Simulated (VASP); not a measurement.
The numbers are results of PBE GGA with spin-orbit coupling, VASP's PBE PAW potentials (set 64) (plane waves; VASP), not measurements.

VASP input:

INCAR:
```
SYSTEM = MoS2
PREC = Accurate
ENCUT = 300
EDIFF = 1E-6
NELM = 100
ALGO = Normal
LREAL = .FALSE.
LASPH = .TRUE.
ISMEAR = 0
SIGMA = 0.2
GGA = PE
LMAXMIX = 4
LWAVE = .FALSE.
LCHARG = .FALSE.
ISIF = 2
LSORBIT = .TRUE.
LNONCOLLINEAR = .TRUE.
MAGMOM = 0.0 0.0 0.0 0.0 0.0 0.0 0.0 0.0 0.0 0.0 0.0 0.0 0.0 0.0 0.0 0.0 0.0 0.0
GGA_COMPAT = .FALSE.
LORBIT = 11
```

**POSCAR**
```
MoS2
1
    5.8195320000     0.0000000000     0.0000000000
    0.0000000000     5.8195320000     0.0000000000
    0.0000000000     0.0000000000     3.7478080000
Mo S
2 4
Direct
  0.0000000000   0.0000000000   0.0000000000
  0.5000000000   0.5000000000   0.5000000000
  0.3049600000   0.3049600000   0.0000000000
  0.8049600000   0.1950400000   0.5000000000
  0.1950400000   0.8049600000   0.5000000000
  0.6950400000   0.6950400000   0.0000000000
```

**KPOINTS**
```
K-points
0
gamma
  3 3 5
0 0 0
```

POTCAR, in this order: Mo_sv S (PBE.64 set). Program: vasp_ncl.

Problem. What will the output report for the number of irreducible k-points (NKPTS), largest plane-wave count, number of space-group operations, FFT grid (NGX, NGY, NGZ)?

Solution. 
number of irreducible k-points (NKPTS): 9
largest plane-wave count: 3020
number of space-group operations: 16
FFT grid (NGX, NGY, NGZ): 36 × 36 × 24

The structure was generated: MoS2 was put into an ordered model structure, which need not be its known phase. The cell was not relaxed at this level. The k-mesh is coarse (spacing up to 0.36 per Å, 2π included), so the numbers may not be converged in it. The run is one of a series of settings (GGA_COMPAT = .FALSE., LNONCOLLINEAR = .TRUE., LSORBIT = .TRUE., MAGMOM = 0.0 0.0 0.0 0.0 0.0 0.0 0.0 0.0 0.0 0.0 0.0 0.0 0.0 0.0 0.0 0.0 0.0 0.0, program vasp_ncl against the base run), some of them coarse on purpose.
